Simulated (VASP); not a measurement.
Here is the system:

```
AlSi63
1.0
   10.93707     0.00000     0.00000
    0.00000    10.93707     0.00000
    0.00000     0.00000    10.93707
Si Al
63 1
Direct
  0.50000   0.00000   0.00000
  0.62500   0.12500   0.12500
  0.75000   0.25000   0.00000
  0.87500   0.37500   0.12500
  0.75000   0.00000   0.25000
  0.87500   0.12500   0.37500
  0.00000   0.00000   0.00000
  0.12500   0.12500   0.12500
  0.25000   0.25000   0.00000
  0.37500   0.37500   0.12500
  0.50000   0.50000   0.00000
  0.62500   0.62500   0.12500
  0.75000   0.75000   0.00000
  0.87500   0.87500   0.12500
  0.25000   0.00000   0.25000
  0.37500   0.12500   0.37500
  0.50000   0.25000   0.25000
  0.62543   0.37930   0.37866
  0.75000   0.50000   0.25000
  0.87500   0.62500   0.37500
  0.50000   0.00000   0.50000
  0.62500   0.12500   0.62500
  0.75000   0.25000   0.50000
  0.87500   0.37500   0.62500
  0.75000   0.00000   0.75000
  0.87500   0.12500   0.87500
  0.00000   0.50000   0.00000
  0.12500   0.62500   0.12500
  0.25000   0.75000   0.00000
  0.37500   0.87500   0.12500
  0.00000   0.25000   0.25000
  0.12500   0.37500   0.37500
  0.25000   0.50000   0.25000
  0.37597   0.62676   0.37537
  0.50000   0.75000   0.25000
  0.62500   0.87500   0.37500
  0.00000   0.00000   0.50000
  0.12500   0.12500   0.62500
  0.25000   0.25000   0.50000
  0.37612   0.37931   0.62652
  0.62281   0.62123   0.62660
  0.75000   0.75000   0.50000
  0.87500   0.87500   0.62500
  0.25000   0.00000   0.75000
  0.37500   0.12500   0.87500
  0.50000   0.25000   0.75000
  0.62500   0.37500   0.87500
  0.75000   0.50000   0.75000
  0.87500   0.62500   0.87500
  0.00000   0.75000   0.25000
  0.12500   0.87500   0.37500
  0.00000   0.50000   0.50000
  0.12500   0.62500   0.62500
  0.25000   0.75000   0.50000
  0.37500   0.87500   0.62500
  0.00000   0.25000   0.75000
  0.12500   0.37500   0.87500
  0.25000   0.50000   0.75000
  0.37500   0.62500   0.87500
  0.50000   0.75000   0.75000
  0.62500   0.87500   0.87500
  0.00000   0.75000   0.75000
  0.12500   0.87500   0.87500
  0.49951   0.49746   0.50355
```
Cell charge +1.

Computed with PBE GGA, VASP's PBE PAW potentials (set 64) (plane waves; VASP 6.6.1). Settings: PREC = Normal, LREAL = Auto, ISYM = 0, NELECT = 254.0, EDIFF = 1E-5, 400 eV cut-off, 1×1×1 Γ-centred mesh, Gaussian smearing of 0.050 eV, potentials Si Al.

The cell is charged, with a uniform compensating background. The supercell is sampled at Γ alone, which is coarse: total energies, pressure and levels can be off, energies of defects by several tenths of an eV.

Q: The ions are relaxed. Which structure does the run end with?

A: 
```
AlSi63
1.0
   10.93707     0.00000     0.00000
    0.00000    10.93707     0.00000
    0.00000     0.00000    10.93707
Si Al
63 1
Direct
  0.49904   0.99937   0.99959
  0.62584   0.12484   0.12504
  0.74963   0.24970   0.99964
  0.87644   0.37561   0.12508
  0.74965   0.99952   0.24987
  0.87660   0.12486   0.37570
  0.99954   0.99946   0.99956
  0.12565   0.12570   0.12570
  0.24971   0.24976   0.00001
  0.37599   0.37565   0.12615
  0.49972   0.49955   0.99955
  0.62519   0.62508   0.12592
  0.74922   0.74931   0.99991
  0.87549   0.87555   0.12571
  0.24976   0.00016   0.24988
  0.37594   0.12625   0.37598
  0.50051   0.24868   0.24876
  0.62974   0.37288   0.37292
  0.75054   0.49825   0.24832
  0.87526   0.62505   0.37541
  0.49965   0.99945   0.49969
  0.62502   0.12603   0.62508
  0.75058   0.24817   0.49811
  0.87525   0.37519   0.62509
  0.74909   0.00006   0.74925
  0.87551   0.12562   0.87560
  0.99919   0.49915   0.99967
  0.12495   0.62582   0.12522
  0.24973   0.74970   0.99970
  0.37562   0.87669   0.12511
  0.99990   0.24972   0.24975
  0.12608   0.37566   0.37592
  0.24878   0.50024   0.24878
  0.37269   0.63006   0.37289
  0.49830   0.75062   0.24817
  0.62516   0.87526   0.37536
  0.99917   0.99929   0.49913
  0.12470   0.12477   0.62585
  0.24853   0.24857   0.50052
  0.37234   0.37273   0.63018
  0.63002   0.63035   0.63038
  0.75010   0.75011   0.49977
  0.87619   0.87642   0.62615
  0.24974   0.99957   0.74969
  0.37562   0.12480   0.87680
  0.49804   0.24806   0.75072
  0.62512   0.37510   0.87533
  0.75002   0.49969   0.75009
  0.87640   0.62603   0.87647
  0.99941   0.74968   0.24994
  0.12480   0.87676   0.37571
  0.99951   0.49956   0.49969
  0.12582   0.62509   0.62521
  0.24797   0.75078   0.49833
  0.37524   0.87535   0.62523
  0.99946   0.24979   0.74973
  0.12461   0.37564   0.87692
  0.24787   0.49832   0.75100
  0.37519   0.62511   0.87554
  0.49962   0.75026   0.75042
  0.62605   0.87658   0.87656
  0.99979   0.74928   0.74922
  0.12564   0.87550   0.87552
  0.49790   0.49820   0.49853
```
Cell charge +1.

Q: How much energy does the relaxation gain?

A: The energy (σ→0) changes by -4.8 meV/atom, in 12 ionic steps.

The cell is a supercell with a defect, built from Si (diamond): Al_Si, charge +1. The run is not spin-polarised, so no state with unpaired spins was tried.
